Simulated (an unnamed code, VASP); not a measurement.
**TiTeSe: VASP beside the unnamed code**

Aim: how closely do two programs agree when they are given the same cell, functional and k mesh? The cell is taken from a series of runs on this material, whose earlier steps may have relaxed, scaled, displaced or heated it; both programs get it as it stands.

Program: the unnamed code. Level of theory: plane waves, with VASP 6.6.1 beside it; PBEsol. Results are calculated unless marked as measured.

**1. The starting structure**

The cell holds 3 atoms: 1 Ti, 1 Se and 1 Te. Its edges and angles: a = 3.570 Å, b = 3.624 Å, c = 30.000 Å, α = 90.0°, β = 90.0°, γ = 119.5°. Vacuum lies along c.

Structure file:

```xyz
3
Lattice="3.5700 0.0000 0.0000 -1.7850 3.1536 0.0000 0.0000 0.0000 30.0000" Properties=species:S:1:pos:R:3
Ti    0.0000    0.0019   10.1110
Se    0.0000    2.0913   11.5176
Te    1.7850    1.0604    8.2714
```

**2. VASP: zone-centre phonons, PBEsol**

Second derivatives magnify differences that forces hide, and they need a tight electronic threshold.

Lines of VASP's logs that name or quote its potential files are left out.

INCAR reads:

```
SYSTEM = TiTeSe
PREC = Accurate
ENCUT = 500
EDIFF = 1E-08
NELM = 120
ISMEAR = 1
SIGMA = 0.2
LREAL = .FALSE.
ALGO = Normal
GGA = PS
NBANDS = 18
LASPH = .TRUE.
LORBIT = 11
LWAVE = .FALSE.
LCHARG = .FALSE.
ISIF = 2
IBRION = 8
GGA_COMPAT = .FALSE.
NELMDL = -8
KPAR = 2
```

POSCAR reads:

```
TiTeSe
1.0
    3.5700281122      0.0000000000      0.0000000000
   -1.7850140561      3.1535697382      0.0000000000
    0.0000000000      0.0000000000     30.0000000000
Ti Se Te
1 1 1
Direct
    0.0003014545      0.0006029091      0.3370348850
    0.3315717589      0.6631435179      0.3839200688
    0.6681267865      0.3362535731      0.2757117128
```

KPOINTS reads:

```
Automatic mesh
0
Gamma
15 15 1
0 0 0
```

PAW data sets: Ti_sv, Se and Te (PBE family, release 64).

The run is started by

```console
> mpirun -np 2 vasp_std
```

Numbers of over 12 decimals in the logs are rounded to 6 here.

Log:

```text
[banner, memory and clock lines left out]
running    2 mpi-ranks, on    1 nodes
 distrk:  each k-point on    1 cores,    2 groups
 distr:  one band on    1 cores,    1 groups

 POSCAR found type information on POSCAR TiSeTe
 POSCAR found :  3 types and       3 ions
|                                                                             |
|               ----> ADVICE to this user running VASP <----                  |
|                                                                             |
|     You enforced a specific xc type in the INCAR file but a different       |
|     [... a line on the potential file left out ...]
|     I HOPE YOU KNOW WHAT YOU ARE DOING!                                     |
|                                                                             |

 LDA part: xc-table for (Slater+PW92), standard interpolation
 POSCAR, INCAR and KPOINTS ok, starting setup
 FFT: planning ... GRIDC
 FFT: planning ... GRID_SOFT
 FFT: planning ... GRID
 WAVECAR not read
 entering main loop
       N       E                     dE             d eps       ncg     rms          rms(c)
DAV:   1     0.159046519464E+03    0.15905E+03   -0.10205E+04  2816   0.957E+02
DAV:   2     0.153431590155E+01   -0.15751E+03   -0.15393E+03  3002   0.230E+02
DAV:   3    -0.199097553417E+02   -0.21444E+02   -0.21324E+02  4160   0.778E+01
DAV:   4    -0.209453012522E+02   -0.10355E+01   -0.10311E+01  3148   0.173E+01
DAV:   5    -0.210414074119E+02   -0.96106E-01   -0.96052E-01  3620   0.411E+00
DAV:   6    -0.210422363118E+02   -0.82890E-03   -0.82884E-03  3248   0.495E-01
DAV:   7    -0.210422607371E+02   -0.24425E-04   -0.24424E-04  3600   0.759E-02
DAV:   8    -0.210422609358E+02   -0.19878E-06   -0.19881E-06  3298   0.775E-03    0.127E+01
DAV:   9    -0.202178087408E+02    0.82445E+00   -0.34959E+01  2816   0.418E+01    0.123E+01
DAV:  10    -0.189272023873E+02    0.12906E+01   -0.30468E+01  3158   0.358E+01    0.594E+00
DAV:  11    -0.184578883943E+02    0.46931E+00   -0.17460E+00  2600   0.997E+00    0.202E+00
DAV:  12    -0.184425302077E+02    0.15358E-01   -0.60684E-01  3362   0.513E+00    0.150E+00
DAV:  13    -0.184226448733E+02    0.19885E-01   -0.19008E-01  2866   0.342E+00    0.573E-01
DAV:  14    -0.184214204695E+02    0.12244E-02   -0.21237E-02  2554   0.122E+00    0.288E-01
[...]
DAV:  26    -0.184213377022E+02   -0.82870E-05   -0.41320E-07  2680   0.366E-03    0.876E-04
DAV:  27    -0.184213400374E+02   -0.23352E-05   -0.40811E-08  2738   0.104E-03    0.589E-04
DAV:  28    -0.184213413237E+02   -0.12863E-05   -0.13927E-08  2326   0.440E-04    0.411E-04
DAV:  29    -0.184213423365E+02   -0.10129E-05   -0.30026E-08  2580   0.982E-04    0.198E-04
DAV:  30    -0.184213425454E+02   -0.20889E-06   -0.14412E-09  2238   0.277E-04    0.170E-04
DAV:  31    -0.184213426287E+02   -0.83324E-07    0.72796E-11  1902   0.107E-04    0.559E-05
DAV:  32    -0.184213426523E+02   -0.23546E-07    0.42697E-10  1706   0.845E-05    0.189E-05
DAV:  33    -0.184213426607E+02   -0.83951E-08    0.59025E-10  1424   0.416E-05
   1 F= -.18421343E+02 E0= -.18421608E+02  d E =0.797161E-03
 Linear response reoptimize wavefunctions to high precision
DAV:   1    -0.184213426640E+02   -0.33647E-08    0.61154E-10  1890   0.265E-05
DAV:   2    -0.184213426640E+02    0.18190E-11    0.63380E-10  1462   0.103E-05
 Linear response DOF=           9
 Linear response progress:
  Degree of freedom:   1/  9
       N       E                     dE             d eps       ncg     rms          rms(c)
RMM:   1    -0.723840473875E+00   -0.72384E+00    0.12629E+01  4070   0.135E+02
RMM:   2    -0.684027785057E+00    0.39813E-01   -0.43004E-01  7149   0.524E+00    0.213E-01
RMM:   3    -0.681558363895E+00    0.24694E-02   -0.24815E-02  8092   0.113E+00    0.107E-01
RMM:   4    -0.681735690712E+00   -0.17733E-03   -0.15749E-02  9932   0.531E-01    0.341E-02
[...]
RMM:   7    -0.776587024008E-01   -0.47748E-05   -0.33529E-06 10031   0.850E-03    0.220E-03
RMM:   8    -0.776644835158E-01   -0.57811E-05   -0.17530E-06 10240   0.457E-03    0.679E-04
RMM:   9    -0.776656110697E-01   -0.11276E-05    0.49901E-07 10893   0.226E-03    0.254E-04
RMM:  10    -0.776663712350E-01   -0.76017E-06   -0.12673E-07 10843   0.106E-03    0.784E-05
RMM:  11    -0.776664774868E-01   -0.10625E-06    0.41142E-07 11028   0.558E-04    0.298E-05
RMM:  12    -0.776663716910E-01    0.10580E-06   -0.18343E-07 10960   0.295E-04    0.177E-05
RMM:  13    -0.776663679599E-01    0.37311E-08    0.35066E-08 10971   0.164E-04    0.755E-06
 first order change of Fermi-energy  -0.11774E-02
 force on displaced ion       2 direction 1 :  -4.657   0.011   0.002
 Linear response progress:
  Degree of freedom:   5/  9
       N       E                     dE             d eps       ncg     rms          rms(c)
RMM:   1    -0.829191538714E-01   -0.82919E-01    0.43277E-03  5606   0.153E+00
RMM:   2    -0.775127990971E-01    0.54064E-02   -0.52893E-03  4586   0.388E-01    0.823E-02
RMM:   3    -0.778444547753E-01   -0.33166E-03   -0.12288E-03  5330   0.144E-01    0.474E-02
RMM:   4    -0.782621989123E-01   -0.41774E-03   -0.34659E-04  5091   0.873E-02    0.179E-02
RMM:   5    -0.782782903284E-01   -0.16091E-04   -0.98103E-05  5255   0.489E-02    0.973E-03
[...]
RMM:   9    -0.120430034207E+00   -0.20094E-06    0.24261E-07  5900   0.380E-03    0.115E-03
RMM:  10    -0.120430267250E+00   -0.23304E-06    0.16291E-07  5350   0.264E-03    0.615E-04
RMM:  11    -0.120430357706E+00   -0.90456E-07    0.93145E-07  5895   0.136E-03    0.169E-04
RMM:  12    -0.120429999357E+00    0.35835E-06   -0.24456E-07  5572   0.738E-04    0.126E-04
RMM:  13    -0.120429870761E+00    0.12860E-06    0.81899E-08  5828   0.394E-04    0.519E-05
RMM:  14    -0.120429840334E+00    0.30427E-07   -0.31304E-08  5907   0.211E-04    0.481E-05
RMM:  15    -0.120429773155E+00    0.67179E-07    0.39570E-08  5343   0.167E-04    0.247E-05
RMM:  16    -0.120429821170E+00   -0.48015E-07    0.69551E-08  5720   0.952E-05    0.266E-05
RMM:  17    -0.120429833584E+00   -0.12414E-07    0.42387E-08  5943   0.532E-05    0.142E-05
RMM:  18    -0.120429851629E+00   -0.18045E-07    0.22218E-08  5763   0.345E-05    0.380E-06
RMM:  19    -0.120429870761E+00   -0.19132E-07    0.15750E-08  5469   0.246E-05    0.592E-06
RMM:  20    -0.120429877553E+00   -0.67910E-08    0.14954E-09  5890   0.129E-05    0.234E-06
 first order change of Fermi-energy  -0.75731E+00
 force on displaced ion       2 direction 3 :  -0.000   0.215  -7.828
 Linear response progress:
  Degree of freedom:   7/  9
       N       E                     dE             d eps       ncg     rms          rms(c)
RMM:   1    -0.405113399733E-01   -0.40511E-01   -0.34778E-03  9721   0.938E-01
RMM:   2    -0.386408772412E-01    0.18705E-02   -0.36127E-03  8401   0.303E-01    0.705E-02
RMM:   3    -0.387991903334E-01   -0.15831E-03   -0.79661E-04  9487   0.112E-01    0.401E-02
RMM:   4    -0.388533884313E-01   -0.54198E-04   -0.13417E-04 10150   0.433E-02    0.286E-02
RMM:   5    -0.389473446014E-01   -0.93956E-04   -0.32654E-05  8940   0.287E-02    0.409E-03
RMM:   6    -0.389437716127E-01    0.35730E-05   -0.10662E-05  9321   0.147E-02    0.356E-03
RMM:   7    -0.389406811319E-01    0.30905E-05   -0.29083E-06  9598   0.758E-03    0.142E-03
RMM:   8    -0.389383000560E-01    0.23811E-05   -0.54029E-07 10329   0.345E-03    0.463E-04
RMM:   9    -0.389380648505E-01    0.23521E-06   -0.21883E-06 10512   0.165E-03    0.192E-04
RMM:  10    -0.389380248370E-01    0.40013E-07    0.10104E-06 10852   0.814E-04    0.875E-05
RMM:  11    -0.389381088817E-01   -0.84045E-07   -0.43556E-07 10882   0.412E-04    0.377E-05
RMM:  12    -0.389380994371E-01    0.94446E-08    0.56588E-07 10909   0.217E-04    0.139E-05
RMM:  13    -0.389381186004E-01   -0.19163E-07   -0.13901E-07 11077   0.119E-04    0.837E-06
RMM:  14    -0.389381234926E-01   -0.48922E-08    0.15948E-07 10980   0.634E-05    0.231E-06
RMM:  15    -0.389381216198E-01    0.18728E-08   -0.60870E-08 10972   0.356E-05    0.264E-06
 first order change of Fermi-energy  -0.13224E-02
 force on displaced ion       3 direction 1 :  -2.629  -0.003   0.002
 Linear response progress:
  Degree of freedom:   8/  9
       N       E                     dE             d eps       ncg     rms          rms(c)
RMM:   1    -0.411034342114E-01   -0.41103E-01   -0.22203E-03  5494   0.943E-01
RMM:   2    -0.392186860706E-01    0.18847E-02   -0.37633E-03  4772   0.301E-01    0.671E-02
RMM:   3    -0.393752367002E-01   -0.15655E-03   -0.72133E-04  5286   0.110E-01    0.392E-02
RMM:   4    -0.394309134876E-01   -0.55677E-04   -0.13269E-04  5557   0.449E-02    0.281E-02
RMM:   5    -0.395070009939E-01   -0.76088E-04   -0.35704E-05  4770   0.366E-02    0.187E-02
RMM:   6    -0.395227881547E-01   -0.15787E-04   -0.15109E-05  4704   0.285E-02    0.326E-03
RMM:   7    -0.395197899308E-01    0.29982E-05   -0.53245E-06  5869   0.110E-02    0.192E-03
RMM:   8    -0.395158546494E-01    0.39353E-05   -0.13302E-06  5912   0.418E-03    0.464E-04
RMM:   9    -0.395157298725E-01    0.12478E-06   -0.21293E-06  6216   0.185E-03    0.208E-04
RMM:  10    -0.395156774687E-01    0.52404E-07    0.61133E-07  6149   0.862E-04    0.153E-04
RMM:  11    -0.395157317626E-01   -0.54294E-07   -0.27882E-07  6166   0.472E-04    0.463E-05
RMM:  12    -0.395156896425E-01    0.42120E-07    0.46148E-07  6147   0.261E-04    0.201E-05
RMM:  13    -0.395157161563E-01   -0.26514E-07   -0.11661E-07  6276   0.144E-04    0.106E-05
RMM:  14    -0.395157258606E-01   -0.97043E-08    0.14400E-07  6263   0.797E-05    0.399E-06
RMM:  15    -0.395157333689E-01   -0.75083E-08   -0.32699E-08  6237   0.450E-05    0.216E-06
 first order change of Fermi-energy  -0.12518E-01
 force on displaced ion       3 direction 2 :   0.000  -2.667   0.123
 Linear response progress:
  Degree of freedom:   9/  9
       N       E                     dE             d eps       ncg     rms          rms(c)
RMM:   1    -0.863753721573E-01   -0.86375E-01    0.24958E-02  5446   0.120E+00
RMM:   2    -0.841320602593E-01    0.22433E-02   -0.49773E-03  4851   0.348E-01    0.115E-01
RMM:   3    -0.842630558592E-01   -0.13100E-03   -0.92035E-04  4685   0.180E-01    0.951E-02
RMM:   4    -0.842660360581E-01   -0.29802E-05   -0.34916E-04  4804   0.134E-01    0.602E-02
RMM:   5    -0.842673090751E-01   -0.12730E-05   -0.11197E-04  4893   0.689E-02    0.468E-02
RMM:   6    -0.843195843384E-01   -0.52275E-04   -0.51264E-05  4799   0.541E-02    0.112E-02
RMM:   7    -0.843173710121E-01    0.22133E-05   -0.21188E-05  5546   0.263E-02    0.591E-03
RMM:   8    -0.843179027827E-01   -0.53177E-06   -0.61736E-06  5952   0.127E-02    0.237E-03
RMM:   9    -0.843185319214E-01   -0.62914E-06   -0.74653E-06  6068   0.568E-03    0.271E-03
RMM:  10    -0.843178940739E-01    0.63785E-06   -0.12694E-06  5973   0.299E-03    0.434E-03
RMM:  11    -0.843198897026E-01   -0.19956E-05   -0.15790E-06  5161   0.301E-03    0.112E-03
RMM:  12    -0.843208025833E-01   -0.91288E-06   -0.83073E-07  5322   0.148E-03    0.280E-04
RMM:  13    -0.843212606370E-01   -0.45805E-06   -0.43188E-07  5909   0.609E-04    0.218E-04
RMM:  14    -0.843221960091E-01   -0.93537E-06   -0.23999E-07  5084   0.570E-04    0.349E-04
RMM:  15    -0.843222563128E-01   -0.60304E-07   -0.54471E-07  5554   0.297E-04    0.106E-04
RMM:  16    -0.843224931544E-01   -0.23684E-06   -0.18153E-07  5234   0.225E-04    0.598E-05
RMM:  17    -0.843226851849E-01   -0.19203E-06   -0.30027E-07  5469   0.127E-04    0.386E-05
RMM:  18    -0.843227508839E-01   -0.65699E-07   -0.23930E-07  5369   0.847E-05    0.150E-05
RMM:  19    -0.843227586844E-01   -0.78005E-08   -0.97559E-08  5848   0.466E-05    0.951E-06
 first order change of Fermi-energy  -0.74674E+00
 force on displaced ion       3 direction 3 :  -0.000   0.114  -8.140
 Linear response finished
```

Hardware: 2 MPI ranks of Intel Xeon 6975P-C (Granite Rapids), shared host.

OUTCAR, selected parts (step 2):

```text
ion  position               nearest neighbor table
   1  0.000  0.001  0.337-   2 2.51   2 2.51   2 2.52   3 2.77   3 2.77   3 2.79
   2  0.332  0.663  0.384-   1 2.51   1 2.51   1 2.52
   3  0.668  0.336  0.276-   1 2.77   1 2.77   1 2.79

  LATTYP: Found a base centered orthorhombic cell.
 ALAT       =     3.5700281122
 B/A-ratio  =     1.7666918238
 C/A-ratio  =     8.4032951722

 Subroutine GETGRP returns: Found  2 space group operations
 (whereof  2 operations were pure point group operations)

The static configuration has the point symmetry C_1h.

 Found     64 irreducible k-points:

   k-points           NKPTS =     64   k-points in BZ     NKDIM =     64   number of bands    NBANDS=     18

   dimension x,y,z NGX =    28 NGY =   28 NGZ =  224
   dimension x,y,z NGXF=    56 NGYF=   56 NGZF=  448

   ENCUT  =  500.0 eV  36.75 Ry    6.06 a.u.   6.51  6.61 54.70*2*pi/ulx,y,z

   NELECT =      24.0000    total number of electrons

 k-points in reciprocal lattice and weights: Automatic mesh
   0.00000000  0.00000000  0.00000000       0.004
   0.06666667 -0.00000000  0.00000000       0.018
   0.13333333  0.00000000  0.00000000       0.018
   0.20000000 -0.00000000  0.00000000       0.018
   0.26666667  0.00000000  0.00000000       0.018
   0.33333333  0.00000000  0.00000000       0.018
   0.40000000  0.00000000  0.00000000       0.018
   0.46666667  0.00000000  0.00000000       0.018
   0.00000000  0.06666667  0.00000000       0.009
[...]
0.00000000  0.46666667  0.00000000       0.009
   0.06666667  0.46666667  0.00000000       0.009

 average (electrostatic) potential at core
       1 -83.9693       2 -60.6175       3 -96.5095

  Total       -0.1372289     -0.6755857      0.0654218      0.0000000     -0.0016145      0.0000000
  in kB       -0.6509699     -3.2047613      0.3103401      0.0000000     -0.0076586      0.0000000
  external PRESSURE =      -1.1817970 kB  Pullay stress =       0.0000000 kB

  energy-cutoff  :      500.00
  volume of cell :      337.75
      direct lattice vectors                 reciprocal lattice vectors
     3.570028112  0.000000000  0.000000000     0.280109839  0.158550481  0.000000000
    -1.785014056  3.153569738  0.000000000     0.000000000  0.317100963  0.000000000
     0.000000000  0.000000000 30.000000000     0.000000000  0.000000000  0.033333333

 POSITION                                       TOTAL-FORCE (eV/Angst)
 -----------------------------------------------------------------------------------
     -0.00000      0.00190     10.11105         0.000000      0.000401     -0.000926
     -0.00000      2.09127     11.51760        -0.000000     -0.000739      0.024341
      1.78501      1.06040      8.27135        -0.000000      0.000338     -0.023416
 -----------------------------------------------------------------------------------
    total drift:                                0.000001     -0.000085     -0.000000

 Eigenvectors and eigenvalues of the dynamical matrix
 ----------------------------------------------------

   1 f  =    9.326358 THz    58.599237 2PiTHz  311.093823 cm-1    38.570701 meV
             X         Y         Z           dx          dy          dz
     -0.000000  0.001901 10.111047     0.000000   -0.037891    0.893018
     -0.000000  2.091269 11.517602     0.000000    0.020866   -0.365895
      1.785014  1.060399  8.271351    -0.000000    0.006723   -0.258310

   2 f  =    5.992210 THz    37.650164 2PiTHz  199.878603 cm-1    24.781777 meV
             X         Y         Z           dx          dy          dz
     -0.000000  0.001901 10.111047    -0.000000    0.830949    0.041737
     -0.000000  2.091269 11.517602     0.000000   -0.548740    0.002769
      1.785014  1.060399  8.271351     0.000000   -0.076705   -0.027844

   3 f  =    5.856755 THz    36.799080 2PiTHz  195.360332 cm-1    24.221583 meV
             X         Y         Z           dx          dy          dz
     -0.000000  0.001901 10.111047     0.826923    0.000000    0.000000
     -0.000000  2.091269 11.517602    -0.558166   -0.000000   -0.000000
      1.785014  1.060399  8.271351    -0.068181   -0.000000   -0.000000

   4 f  =    4.760342 THz    29.910111 2PiTHz  158.787917 cm-1    19.687184 meV
             X         Y         Z           dx          dy          dz
     -0.000000  0.001901 10.111047     0.000000   -0.028698    0.114160
     -0.000000  2.091269 11.517602     0.000000   -0.000226    0.745152
      1.785014  1.060399  8.271351    -0.000000    0.017937   -0.656179

   5 f  =    3.150738 THz    19.796673 2PiTHz  105.097321 cm-1    13.030401 meV
             X         Y         Z           dx          dy          dz
     -0.000000  0.001901 10.111047     0.000000    0.345613    0.006785
     -0.000000  2.091269 11.517602     0.000000    0.622836    0.014944
      1.785014  1.060399  8.271351    -0.000000   -0.701491   -0.016354

   6 f  =    3.140068 THz    19.729628 2PiTHz  104.741391 cm-1    12.986272 meV
             X         Y         Z           dx          dy          dz
     -0.000000  0.001901 10.111047    -0.357029    0.000000    0.000000
     -0.000000  2.091269 11.517602    -0.614836    0.000000    0.000000
      1.785014  1.060399  8.271351     0.703212   -0.000000   -0.000000

   7 f/i=    0.002726 THz     0.017131 2PiTHz    0.090944 cm-1     0.011276 meV
             X         Y         Z           dx          dy          dz
     -0.000000  0.001901 10.111047    -0.000000    0.428021    0.068103
     -0.000000  2.091269 11.517602    -0.000000    0.550344    0.087480
      1.785014  1.060399  8.271351    -0.000000    0.699441    0.111401

   8 f/i=    0.003517 THz     0.022100 2PiTHz    0.117323 cm-1     0.014546 meV
             X         Y         Z           dx          dy          dz
     -0.000000  0.001901 10.111047     0.434429    0.000000    0.000000
     -0.000000  2.091269 11.517602     0.557160    0.000000    0.000000
      1.785014  1.060399  8.271351     0.707704    0.000000    0.000000

   9 f/i=    0.006051 THz     0.038017 2PiTHz    0.201825 cm-1     0.025023 meV
             X         Y         Z           dx          dy          dz
     -0.000000  0.001901 10.111047     0.000000    0.067926   -0.427856
     -0.000000  2.091269 11.517602     0.000000    0.087439   -0.550441
      1.785014  1.060399  8.271351     0.000000    0.111542   -0.699466

 ELASTIC MODULI CONTR FROM IONIC RELAXATION (kBar)
 Direction    XX          YY          ZZ          XY          YZ          ZX
 --------------------------------------------------------------------------------
 XX         -85.0406    -56.1128   -124.1782      0.0000     40.8628     -0.0000
 YY         -56.1128    -80.1166   -119.0073     -0.0000    -36.0432      0.0000
 ZZ        -124.1782   -119.0073   -232.6035      0.0000      3.7290     -0.0000
 XY           0.0000     -0.0000      0.0000    -17.9710     -0.0000     40.2185
 YZ          40.8628    -36.0432      3.7290     -0.0000   -120.8784      0.0000
 ZX          -0.0000      0.0000     -0.0000     40.2185      0.0000    -96.7907
 --------------------------------------------------------------------------------
```

This run has no spin polarisation, so a moment on Ti, if there is one, isn't seen.

(Part 1 of 2 ends here.)

[Lines on the potential files, build, host, timing and source positions are cut from VASP's logs without a mark.]

[Logs are printed without paths, hosts, clocks, repeated set-up lines and the standing remarks that a program may print on its own settings, such as how far it seeks lower states.]

[Hosts, paths, dates, database ids (printed as entryN), source tags and the programs' standing remarks are cut or masked in the printed files.]

[VASP runs that did not converge can be left out without a line of their own.]
